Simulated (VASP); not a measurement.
Computed with PBE GGA, VASP's PBE PAW potentials (set 64) (plane waves; VASP 6.6.1).

VASP ran on this input.

POSCAR:
```
LiH
2.8552720
  0.0000000000   0.7071068729   0.7071068729
  0.7071068729   0.0000000000   0.7071068729
  0.7071068729   0.7071068729   0.0000000000
Li H
1 1
direct
  0.0000000000   0.0000000000   0.0000000000
  0.5000000000   0.5000000000   0.5000000000
```

**INCAR**
```
ALGO = Normal
EDIFF = 1E-6
ENCUT = 520
GGA = PE
ISMEAR = 0
LASPH = .TRUE.
LCHARG = .FALSE.
LREAL = .FALSE.
LWAVE = .TRUE.
NELM = 100
PREC = Accurate
SIGMA = 0.05
SYSTEM = LiH
```

File KPOINTS:
```
Automatic
0
Gamma
8 8 8
```

POTCAR, in this order: Li_sv H (PBE.64 set). Program: vasp_std.

Output

OSZICAR:
```
       N       E                     dE             d eps       ncg     rms          rms(c)
DAV:   1    -0.825205155800E+00   -0.82521E+00   -0.14823E+03   360   0.596E+02
DAV:   2    -0.625117681822E+01   -0.54260E+01   -0.53731E+01   498   0.698E+01
DAV:   3    -0.636500283987E+01   -0.11383E+00   -0.11383E+00   402   0.965E+00
DAV:   4    -0.636745618648E+01   -0.24533E-02   -0.24533E-02   486   0.116E+00
DAV:   5    -0.636746216147E+01   -0.59750E-05   -0.59750E-05   396   0.556E-02    0.286E+00
DAV:   6    -0.618483211073E+01    0.18263E+00   -0.15712E-01   408   0.179E+00    0.143E+00
DAV:   7    -0.612422840512E+01    0.60604E-01   -0.20564E-01   450   0.228E+00    0.223E-01
DAV:   8    -0.612608567847E+01   -0.18573E-02   -0.48082E-03   420   0.606E-01    0.430E-02
DAV:   9    -0.612603328177E+01    0.52397E-04   -0.20506E-04   504   0.859E-02    0.731E-03
DAV:  10    -0.612602721866E+01    0.60631E-05   -0.49682E-06   390   0.220E-02    0.300E-03
DAV:  11    -0.612602650344E+01    0.71522E-06   -0.44167E-07   258   0.415E-03
   1 F= -.61260265E+01 E0= -.61260265E+01  d E =-.382803E-14
```

### OUTCAR
```
------------------------ aborting loop because EDIFF is reached ----------------------------------------
  FORCE on cell =-STRESS in cart. coord.  units (eV):
  Direction    XX          YY          ZZ          XY          YZ          ZX
  --------------------------------------------------------------------------------------
  Total       -0.1065908     -0.1065908     -0.1065908      0.0000000     -0.0000000     -0.0000000
  in kB      -10.3753478    -10.3753478    -10.3753478      0.0000000     -0.0000000     -0.0000000
  external PRESSURE =     -10.3753478 kB  Pullay stress =       0.0000000 kB
  volume of cell :       16.46
      direct lattice vectors                 reciprocal lattice vectors
     0.000000000  2.018982455  2.018982455    -0.247649502  0.247649502  0.247649502
     2.018982455  0.000000000  2.018982455     0.247649502 -0.247649502  0.247649502
     2.018982455  2.018982455  0.000000000     0.247649502  0.247649502 -0.247649502
  FREE ENERGIE OF THE ION-ELECTRON SYSTEM (eV)
  ---------------------------------------------------
  free  energy   TOTEN  =        -6.1260265034 eV

  energy  without entropy=       -6.1260265034  energy(sigma->0) =       -6.12602650
```
(Selected blocks of OUTCAR.)

### OUTCAR
```
 val. band max:       -0.0097657311   @ k =   0.5000   0.5000   0.0000

 cond. band min:       2.9848356624   @ k =   0.5000   0.5000   0.0000


 Fermi energy:         0.2376641414

 k-point     1 :       0.0000    0.0000    0.0000
  band No.  band energies     occupation
      1     -44.3226      2.00000
      2      -5.3598      2.00000
      3      15.7941      0.00000
      4      17.6582      0.00000
      5      17.6582      0.00000
      6      17.6582      0.00000

 k-point     2 :       0.1250    0.0000    0.0000
  band No.  band energies     occupation
      1     -44.3163      2.00000
      2      -5.0867      2.00000
      3      13.6593      0.00000
      4      16.3181      0.00000
      5      17.1181      0.00000
      6      17.1181      0.00000

 k-point     3 :       0.2500    0.0000    0.0000
  band No.  band energies     occupation
      1     -44.3012      2.00000
      2      -4.3039      2.00000
      3       9.5964      0.00000
      4      14.8398      0.00000
      5      16.4347      0.00000
      6      16.4347      0.00000

 k-point     4 :       0.3750    0.0000    0.0000
  band No.  band energies     occupation
      1     -44.2860      2.00000
      2      -3.2152      2.00000
      3       6.2691      0.00000
      4      13.8233      0.00000
      5      16.2229      0.00000
      6      16.2229      0.00000

 k-point     5 :       0.5000    0.0000    0.0000
  band No.  band energies     occupation
      1     -44.2798      2.00000
      2      -2.5758      2.00000
      3       4.8599      0.00000
      4      13.4637      0.00000
      5      16.2923      0.00000
      6      16.2923      0.00000

 k-point     6 :       0.1250    0.1250    0.0000
  band No.  band energies     occupation
      1     -44.3142      2.00000
      2      -4.9891      2.00000
      3      14.0340      0.00000
      4      15.4671      0.00000
      5      15.4671      0.00000
      6      18.4863      0.00000
...
```

The compound is LiH in the rock salt structure. The cell was held fixed in this run, and the negative external pressure shows that it isn't stress-free at these settings: it would shrink if relaxed.
